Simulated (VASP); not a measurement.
# Ca2GeN2 (P-6m2) in VASP: relaxation of cell and atoms with PBE

Aim: the relaxation of cell and atoms of Ca2GeN2 with PBE.

All numbers are computed with VASP 6.6.1; they aren't measurements. Logs are shortened: lines on timing, memory, paths and dates and some standing lists are left out, and cuts for length are marked.

### 1 The cell of the first run

It takes space group P-6m2 (No. 187, hexagonal). The conventional cell has a = 3.842 Å, b = 3.842 Å, c = 7.851 Å, α = 90.00°, β = 90.00°, γ = 120.00°. Ca (site symmetry 3m) has 4 N at 2.18 to 2.82 Å and 3 Ge at 2.82 Å within 2.9 Å. Ge (site symmetry -6m2) has 3 N at 2.22 Å and 6 Ca at 2.82 Å within 2.9 Å. Within 2.9 Å of N (site symmetry -6m2) lie 2 Ca at 2.18 Å. Within 2.9 Å of N (site symmetry -6m2) lie 3 Ge at 2.22 Å and 6 Ca at 2.82 Å.

The cell was generated, and may not be a known phase.

### 2 Relaxation of cell and atoms, PBE

INCAR

```
PREC = Accurate ; ENCUT = 600
EDIFF = 1E-7 ; ISMEAR = 0
SIGMA = 0.15 ; LREAL = False
LASPH = True ; NELM = 120
ALGO = Normal ; ISIF = 3
LWAVE = False ; LCHARG = False
GGA = PE ; IBRION = 2
NSW = 36 ; EDIFFG = -0.08
GGA_COMPAT = False ; NELMIN = 4
```

KPOINTS

```
Automatic mesh
0
Gamma
  4 4 2
```

POSCAR

```
Ca2GeN2
1.0
    3.8415175700      0.0000000000      0.0000000000
   -1.9207587900      3.3268518000      0.0000000000
    0.0000000000      0.0000000000      7.8511559800
Ca Ge N
2 1 2
Direct
    0.3333333300      0.6666666700      0.7772396600
    0.3333333300      0.6666666700      0.2227603400
    0.0000000000      0.0000000000      0.0000000000
    0.3333333300      0.6666666700      0.5000000000
    0.6666666700      0.3333333300      0.0000000000
```

Potentials or basis: VASP PAW PBE potentials, release 64 (Ca_sv, Ge_d, N).

Run with:

```bash
cat potpaw_PBE.64/Ca_sv/POTCAR potpaw_PBE.64/Ge_d/POTCAR potpaw_PBE.64/N/POTCAR > POTCAR
mpirun -np 1 vasp_std > vasp.out
```

OUTCAR:

```text
PREC = Accurate
   ENCUT = 600
   EDIFF = 1E-7
   ISMEAR = 0
   LREAL = False
   LASPH = True
   NELM = 120
   ISIF = 3
   GGA = PE
   IBRION = 2
   NSW = 36
   EDIFFG = -0.08
   NELMIN = 4

 ion  position               nearest neighbor table
   1  0.333  0.667  0.777-   4 2.18   3 2.82   3 2.82   3 2.82
   2  0.333  0.667  0.223-   4 2.18   3 2.82   3 2.82   3 2.82
   3  0.000  0.000  0.000-   5 2.22   5 2.22   5 2.22   1 2.82   2 2.82   1 2.82   2 2.82   1 2.82
                             2 2.82
   4  0.333  0.667  0.500-   1 2.18   2 2.18
   5  0.667  0.333  0.000-   3 2.22   3 2.22   3 2.22

  LATTYP: Found a hexagonal cell.
 ALAT       =     3.8415175700
 C/A-ratio  =     2.0437641731

  Lattice vectors:

 A1 = (   3.8415175700,   0.0000000000,   0.0000000000)
 A2 = (  -1.9207587900,   3.3268518000,   0.0000000000)
 A3 = (   0.0000000000,   0.0000000000,   7.8511559800)

Analysis of symmetry for initial positions (statically):
=====================================================================
 Subroutine PRICEL returns:
 Original cell was already a primitive cell.

 Routine SETGRP: Setting up the symmetry group for a
 hexagonal supercell.

 Subroutine GETGRP returns: Found 12 space group operations
 (whereof 12 operations were pure point group operations)
 out of a pool of 24 trial point group operations.

The static configuration has the point symmetry D_3h.

Analysis of symmetry for dynamics (positions and initial velocities):
=====================================================================
 Subroutine PRICEL returns:
 Original cell was already a primitive cell.

 Routine SETGRP: Setting up the symmetry group for a
 hexagonal supercell.

 Subroutine GETGRP returns: Found 12 space group operations
 (whereof 12 operations were pure point group operations)
 out of a pool of 24 trial point group operations.

The dynamic configuration has the point symmetry D_3h.

 Subroutine INISYM returns: Found 12 space group operations
 (whereof 12 operations are pure point group operations),
 and found     1 'primitive' translations

----------------------------------------------------------------------------------------

                                     Primitive cell

  volume of cell :     100.3390

  direct lattice vectors                    reciprocal lattice vectors
     3.841517570  0.000000000  0.000000000     0.260313791  0.150292238  0.000000000
    -1.920758790  3.326851800  0.000000000     0.000000000  0.300584474  0.000000000
     0.000000000  0.000000000  7.851155980     0.000000000  0.000000000  0.127369779

  length of vectors
     3.841517570  3.841517568  7.851155980     0.300584474  0.300584474  0.127369779

  position of ions in fractional coordinates (direct lattice)
     0.333333330  0.666666670  0.777239660
     0.333333330  0.666666670  0.222760340
     0.000000000  0.000000000  0.000000000
     0.333333330  0.666666670  0.500000000
     0.666666670  0.333333330  0.000000000

  ion indices of the primitive-cell ions
   primitive index   ion index
                 1           1
                 2           2
                 3           3
                 4           4
                 5           5

----------------------------------------------------------------------------------------

 KPOINTS: Automatic mesh

Automatic generation of k-mesh.
 Grid dimensions read from file:
 generate k-points for:    4    4    2

 Generating k-lattice:

  Cartesian coordinates                     Fractional coordinates (reciprocal lattice)
     0.065078448  0.037573059  0.000000000     0.250000000  0.000000000  0.000000000
     0.000000000  0.075146119  0.000000000     0.000000000  0.250000000  0.000000000
     0.000000000  0.000000000  0.063684889     0.000000000  0.000000000  0.500000000

  Length of vectors
     0.075146119  0.075146119  0.063684889

  Shift w.r.t. Gamma in fractional coordinates (k-lattice)
     0.000000000  0.000000000  0.000000000

 Subroutine IBZKPT returns following result:
 ===========================================

 Found      8 irreducible k-points:

 Following reciprocal coordinates:
            Coordinates               Weight
  0.000000  0.000000  0.000000      1.000000
  0.250000  0.000000  0.000000      6.000000
  0.500000  0.000000  0.000000      3.000000
  0.250000  0.250000  0.000000      6.000000
  0.000000  0.000000  0.500000      1.000000
  0.250000  0.000000  0.500000      6.000000
  0.500000  0.000000  0.500000      3.000000
  0.250000  0.250000  0.500000      6.000000
   k-points           NKPTS =      8   k-points in BZ     NKDIM =      8   number of bands    NBANDS=     26
   number of dos      NEDOS =    301   number of ions     NIONS =      5
   total plane-waves  NPLWV =  65536
   dimension x,y,z NGX =    32 NGY =   32 NGZ =   64
   dimension x,y,z NGXF=    64 NGYF=   64 NGZF=  128
   ions per type =               2   1   2
   NGX,Y,Z   is equivalent  to a cutoff of  13.85, 13.85, 13.55 a.u.
   NGXF,Y,Z  is equivalent  to a cutoff of  27.70, 27.70, 27.10 a.u.
 SYSTEM =  unknown system
   PREC   = accura    normal or accurate (medium, high low for compatibility)
   ISTART =      0    job   : 0-new  1-cont  2-samecut
   ICHARG =      2    charge: 1-file 2-atom 10-const
   ISPIN  =      1    spin polarized calculation?
   LNONCOLLINEAR =      F non collinear calculations
   LSORBIT =      F    spin-orbit coupling
   LASPH  =      T    aspherical Exc in radial PAW
   ENCUT  =  600.0 eV  44.10 Ry    6.64 a.u.   7.67  7.67 15.68*2*pi/ulx,y,z
   NELM   =    120;   NELMIN=  4; NELMDL= -5     # of ELM steps
   EDIFF  = 0.1E-06   stopping-criterion for ELM
   LREAL  =      F    real-space projection
   EDIFFG = -.8E-01   stopping-criterion for IOM
   NSW    =     36    number of steps for IOM
   IBRION =      2    ionic relax: 0-MD 1-quasi-New 2-CG
   NFREE  =      1    steps in history (QN), initial steepest desc. (CG)
   ISIF   =      3    stress and relaxation
   ISYM   =      2    0-nonsym 1-usesym 2-fastsym
   POTIM  = 0.5000    time-step for ionic-motion
   TEBEG  =    0.0;   TEEND  =   0.0 temperature during run
   PSTRESS=    0.0 pullay stress
   NELECT =      44.0000    total number of electrons
   NUPDOWN=      -1.0000    fix difference up-down
   EMIN   =  10.00;   EMAX   =-10.00  energy-range for DOS
   EFERMI =   0.00;   METHOD = LEGACY
   ISMEAR =     0;   SIGMA  =   0.15  broadening in eV -4-tet -1-fermi 0-gaus
   EFERMI_NEDOS =   21; number of points for ismear=-14 and -15
   IALGO  =     38    algorithm
   IMIX   =      4    mixing-type and parameters
     AMIX     =   0.40;   BMIX     =  1.00
     AMIX_MAG =   1.60;   BMIX_MAG =  1.00
  volume/ion in A,a.u.               =      20.07       135.42
  Fermi-wavevector in a.u.,A,eV,Ry     =   1.243758  2.350361 21.047302  1.546933
  Thomas-Fermi vector in A             =   2.378054
   LORBIT       =      0    0 simple, 1 ext, 2 COOP (PROOUT), +10 PAW based schemes
   GGA     = PE    functional components
   LHFCALC =     F    Hartree Fock is set to
   AEXX    =    0.0000 exact exchange contribution
   IVDW    =     0    specifies the selected vdW correction
   LEPSILON=     F    determine dielectric tensor
   LRPA    =     F    only Hartree local field effects (RPA)
 conjugate gradient relaxation of ions
 non-spin polarized calculation
 Gauss-broadening in eV      SIGMA  =   0.15
  energy-cutoff  :      600.00
  volume of cell :      100.34
 maximum number of plane-waves:      3373
 NGX is ok and might be reduce to    32
   NGX = 15   NGY = 15   NGZ = 31

--------------------------------------- Ionic step        1  -------------------------------------------

 number of electron      44.0000007 magnetization

 Free energy of the ion-electron system (eV)
  ---------------------------------------------------
  ext. energy  EPLUGINS =         0.00000000
  ---------------------------------------------------
  free energy    TOTEN  =       -22.37597680 eV

  energy without entropy =      -22.31319652  energy(sigma->0) =      -22.34458666

 E-fermi :   2.7150     XC(G=0):  -9.1135

 val. band max:        2.7106893598   @ k =   0.5000   0.0000   0.5000
 cond. band min:       2.7319076282   @ k =   0.5000   0.0000   0.0000
 fundamental gap:      0.0212182684
 Fermi energy:         2.7150284573

 k-point     1 :       0.0000    0.0000    0.0000
  band No.  band energies     occupation
      1     -37.1926      2.00000
      2     -37.1776      2.00000
      3     -21.7489      2.00000
      4     -21.7489      2.00000
      5     -21.6088      2.00000
      6     -21.6088      2.00000
[... 18 lines left out ...]
     25       4.3775      0.00000
     26       4.3775      0.00000

 k-point     2 :       0.2500    0.0000    0.0000
  band No.  band energies     occupation
      1     -37.1853      2.00000
      2     -37.1708      2.00000
      3     -21.7521      2.00000
      4     -21.7402      2.00000
      5     -21.6117      2.00000
      6     -21.6109      2.00000
[... 409 lines left out ...]
 POSITION                                       TOTAL-FORCE (eV/Angst)
 -----------------------------------------------------------------------------------
     -0.00000      2.26336      6.25360         0.000000     -0.000000     -0.017779
     -0.00000      2.26336      1.98472         0.000000     -0.000000      0.017779
     -0.00000      0.00000      8.23832        -0.000000      0.000000      0.000000
     -0.00000      2.26336      4.11916        -0.000000      0.000000      0.000000
      1.96013      1.13168      8.23832        -0.000000      0.000000      0.000000
 -----------------------------------------------------------------------------------
    total drift:                                0.000040     -0.000023      0.000000

  FREE ENERGIE OF THE ION-ELECTRON SYSTEM (eV)
  ---------------------------------------------------
  free  energy   TOTEN  =       -22.7358070566 eV

  energy  without entropy=      -22.6717396640  energy(sigma->0) =      -22.70377336

--------------------------------------- Ionic step        7  -------------------------------------------

 number of electron      44.0000002 magnetization

 Free energy of the ion-electron system (eV)
  ---------------------------------------------------
  ext. energy  EPLUGINS =         0.00000000
  ---------------------------------------------------
  free energy    TOTEN  =       -22.74064712 eV

  energy without entropy =      -22.67320396  energy(sigma->0) =      -22.70692554

 E-fermi :   2.4102     XC(G=0):  -8.8140

 val. band max:        2.3971280144   @ k =   0.2500   0.2500   0.0000
 cond. band min:       2.4852523004   @ k =   0.2500   0.0000   0.0000
 fundamental gap:      0.0881242860
 Fermi energy:         2.4101740916

 k-point     1 :       0.0000    0.0000    0.0000
  band No.  band energies     occupation
      1     -37.7561      2.00000
      2     -37.7524      2.00000
      3     -22.0230      2.00000
      4     -22.0230      2.00000
      5     -21.9115      2.00000
      6     -21.9115      2.00000
[... 18 lines left out ...]
     25       4.5594      0.00000
     26       4.5594      0.00000

 k-point     2 :       0.2500    0.0000    0.0000
  band No.  band energies     occupation
      1     -37.7505      2.00000
      2     -37.7469      2.00000
      3     -22.0260      2.00000
      4     -22.0169      2.00000
      5     -21.9141      2.00000
      6     -21.9125      2.00000
[... 205 lines left out ...]
 VOLUME and BASIS-vectors are now :
 -----------------------------------------------------------------------------
  energy-cutoff  :      600.00
  volume of cell :      108.94
      direct lattice vectors                 reciprocal lattice vectors
     3.889836116 -0.000000000 -0.000000000     0.257080239  0.148425346 -0.000000000
    -1.944918063  3.368696888  0.000000000     0.000000000  0.296850691 -0.000000000
     0.000000000  0.000000000  8.313947656     0.000000000 -0.000000000  0.120279805

 POSITION                                       TOTAL-FORCE (eV/Angst)
 -----------------------------------------------------------------------------------
     -0.00000      2.24580      6.29401        -0.000000      0.000000     -0.005367
     -0.00000      2.24580      2.01993        -0.000000      0.000000      0.005367
     -0.00000      0.00000      0.00000         0.000000     -0.000000      0.000000
     -0.00000      2.24580      4.15697        -0.000000     -0.000000      0.000000
      1.94492      1.12290     -0.00000         0.000000     -0.000000      0.000000
 -----------------------------------------------------------------------------------
    total drift:                                0.000039     -0.000023      0.000000

  FREE ENERGIE OF THE ION-ELECTRON SYSTEM (eV)
  ---------------------------------------------------
  free  energy   TOTEN  =       -22.7406471196 eV

  energy  without entropy=      -22.6732039645  energy(sigma->0) =      -22.70692554

 reached required accuracy - stopping structural energy minimisation
```

Run time: 3.7 min. Hardware: 1 thread of Intel Xeon (Emerald Rapids), shared host; peak memory 0.27 GiB.

Results:

- Free energy: -22.7406 eV
- Relaxed volume: 21.79 Å³/atom
- Relaxed cell: a = 3.890 Å, b = 3.890 Å, c = 8.314 Å, α = 90.00°, β = 90.00°, γ = 120.00°
- Space group after relaxing (to 0.1 Å): P-6m2 (No. 187)
- Energy gained by relaxing: 72.9 meV/atom
- Ionic steps: 7
- Pressure after relaxing: 0.0 GPa
- Largest force after relaxing: 0.005 eV/Å
- Band gap on the k mesh: zero (bands 22 and 23 overlap by 0.36 eV)

Forces in eV/Å, atoms in the order of the input:
```
Ca   0.000  0.000 -0.005
Ca   0.000  0.000  0.005
Ge   0.000  0.000  0.000
N    0.000  0.000  0.000
N    0.000  0.000  0.000
```

Stress tensor (GPa, compression positive):
```
-0.01  0.00  0.00
 0.00 -0.01  0.00
 0.00  0.00 -0.11
```

Step by step:
| step | energy change (eV) | largest force (eV/Å) | pressure (GPa) | volume (Å³) |
| --- | --- | --- | --- | --- |
| 1 | 0.0000 | 1.4551 | 5.50 | 100.34 |
| 2 | -0.3002 | 0.7021 | -0.47 | 110.67 |
| 3 | -0.3057 | 0.6154 | -1.19 | 112.34 |
| 4 | -0.3419 | 0.1538 | -0.26 | 110.74 |
| 5 | -0.3433 | 0.0337 | -0.02 | 110.36 |
| 6 | -0.3598 | 0.0178 | -0.04 | 109.65 |
| 7 | -0.3647 | 0.0054 | -0.04 | 108.94 |

Final structure:
```
Ca Ge N
1.0
     3.88984    0.00000    0.00000
    -1.94492    3.36870    0.00000
     0.00000    0.00000    8.31395
Ca Ge N
2 1 2
Direct
  0.33333 0.66667 0.75704
  0.33333 0.66667 0.24296
  0.00000 0.00000 0.00000
  0.33333 0.66667 0.50000
  0.66667 0.33333 0.00000
```

Caveat: the k points lie up to 0.47 Å⁻¹ apart in the final cell.

The gap in the log of VASP goes by the Fermi energy; the results here count the filled bands.